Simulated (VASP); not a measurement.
Computed with LDA (Ceperley-Alder, Perdew-Zunger), VASP's LDA PAW potentials (set 64) (plane waves; VASP 6.6.1).

A VASP calculation is set up with these files.

**KPOINTS**
```
Regular mesh
0
gamma
 14 14 14
0 0 0
```

**INCAR**
```
! general
SYSTEM  = Ta
PREC    = Accurate
ENCUT   = 520   ! plane-wave cut-off (eV)
LREAL   = .FALSE.
LASPH   = .TRUE.

! electronic loop
EDIFF   = 1E-6   ! SCF stop (eV)
NELM    = 100   ! most electronic steps
ALGO    = Normal   ! blocked Davidson
LMAXMIX = 6

! smearing
ISMEAR  = 1
SIGMA   = 0.1   ! width (eV)

! ions
IBRION  = 2
NSW     = 60   ! most ionic steps
ISIF    = 3   ! ions, shape and volume
EDIFFG  = -0.01   ! ionic stop

! output
LWAVE   = .FALSE.
LCHARG  = .FALSE.
```

**POSCAR**
```
Ta
1
   -1.6300023446     1.6300023446     1.6300023446
    1.6300023446    -1.6300023446     1.6300023446
    1.6300023446     1.6300023446    -1.6300023446
Ta
1
Direct
  1.0000000000   0.0000000000   0.0000000000
```

POTCAR, in this order: Ta_pv (LDA.64 set). Program: vasp_std.

What VASP printed:

**OSZICAR**
```
       N       E                     dE             d eps       ncg     rms          rms(c)
DAV:   1     0.454920449717E+02    0.45492E+02   -0.65699E+03  1880   0.117E+03
DAV:   2    -0.126036014068E+02   -0.58096E+02   -0.57180E+02  2415   0.245E+02
DAV:   3    -0.132963426440E+02   -0.69274E+00   -0.65248E+00  2167   0.262E+01
DAV:   4    -0.133025037762E+02   -0.61611E-02   -0.60047E-02  2216   0.178E+00
DAV:   5    -0.133025494927E+02   -0.45716E-04   -0.45713E-04  2079   0.126E-01    0.144E+01
DAV:   6    -0.129471195156E+02    0.35543E+00   -0.37370E-01  1942   0.723E+00    0.696E+00
DAV:   7    -0.128336438714E+02    0.11348E+00   -0.30450E-01  1962   0.618E+00    0.335E-01
DAV:   8    -0.128314997381E+02    0.21441E-02   -0.33533E-03  2032   0.802E-01    0.132E-01
DAV:   9    -0.128314262398E+02    0.73498E-04   -0.64636E-05  2194   0.786E-02    0.297E-02
DAV:  10    -0.128314262425E+02   -0.27633E-08   -0.36378E-06  2094   0.256E-02
   1 F= -.12831426E+02 E0= -.12831472E+02  d E =-.128314E+02
```

**OUTCAR**
```
------------------------ aborting loop because EDIFF is reached ----------------------------------------
  FORCE on cell =-STRESS in cart. coord.  units (eV):
  Direction    XX          YY          ZZ          XY          YZ          ZX
  --------------------------------------------------------------------------------------
  Total        0.0000076      0.0000076      0.0000076     -0.0000000      0.0000000     -0.0000000
  in kB        0.0007033      0.0007033      0.0007033     -0.0000000      0.0000000     -0.0000000
  external PRESSURE =       0.0007033 kB  Pullay stress =       0.0000000 kB
  volume of cell :       17.32
      direct lattice vectors                 reciprocal lattice vectors
    -1.630002345  1.630002345  1.630002345     0.000000000  0.306748025  0.306748025
     1.630002345 -1.630002345  1.630002345     0.306748025  0.000000000  0.306748025
     1.630002345  1.630002345 -1.630002345     0.306748025  0.306748025  0.000000000
 POSITION                                       TOTAL-FORCE (eV/Angst)
 -----------------------------------------------------------------------------------
      0.00000      0.00000      0.00000        -0.000000     -0.000000      0.000000
 -----------------------------------------------------------------------------------
    total drift:                                0.000000      0.000000     -0.000000
  FREE ENERGIE OF THE ION-ELECTRON SYSTEM (eV)
  ---------------------------------------------------
  free  energy   TOTEN  =       -12.8314262425 eV

  energy  without entropy=      -12.8315631953  energy(sigma->0) =      -12.83147189

 reached required accuracy - stopping structural energy minimisation
```
(Selected blocks of OUTCAR.)

### OUTCAR
```
 val. band max:        5.6945124228   @ k =   0.3571   0.2143  -0.0000

 cond. band min:       5.7354947889   @ k =  -0.3571   0.3571   0.0714


 Fermi energy:         5.6977684105

 k-point     1 :       0.0000    0.0000    0.0000
  band No.  band energies     occupation
      1     -27.0272      2.00000
      2     -27.0272      2.00000
      3     -27.0272      2.00000
      4      -2.2598      2.00000
      5       6.3901     -0.00000
      6       6.3901     -0.00000
      7       6.3901     -0.00000
      8       9.7908      0.00000
      9       9.7908      0.00000

 k-point     2 :       0.0714    0.0000    0.0000
  band No.  band energies     occupation
      1     -27.1011      2.00000
      2     -27.0496      2.00000
      3     -27.0277      2.00000
      4      -2.0194      2.00000
      5       6.2356     -0.00000
      6       6.3456     -0.00000
      7       6.6260     -0.00000
      8       9.5442      0.00000
      9       9.7914      0.00000

 k-point     3 :       0.1429    0.0000    0.0000
  band No.  band energies     occupation
      1     -27.3038      2.00000
      2     -27.1120      2.00000
      3     -27.0290      2.00000
      4      -1.3443      2.00000
      5       5.8324     -0.06707
      6       6.1373     -0.00000
      7       7.3213     -0.00000
      8       9.1495      0.00000
      9       9.8144      0.00000

 k-point     4 :       0.2143    0.0000    0.0000
  band No.  band energies     occupation
      1     -27.5865      2.00000
      2     -27.2009      2.00000
      3     -27.0310      2.00000
      4      -0.3864      2.00000
      5       5.3116      2.00000
      6       5.7527      0.20771
      7       8.4384      0.00000
      8       9.0847      0.00000
      9       9.9050      0.00000

 k-point     5 :       0.2857    0.0000    0.0000
  band No.  band energies     occupation
      1     -27.8873      2.00000
      2     -27.2979      2.00000
      3     -27.0333      2.00000
...
```

Unless said otherwise, spin-orbit coupling is left out, though it shifts the bands of the heavy elements here.

The compound is Ta in the bcc structure. It was relaxed first. The start is the result of an earlier pass.
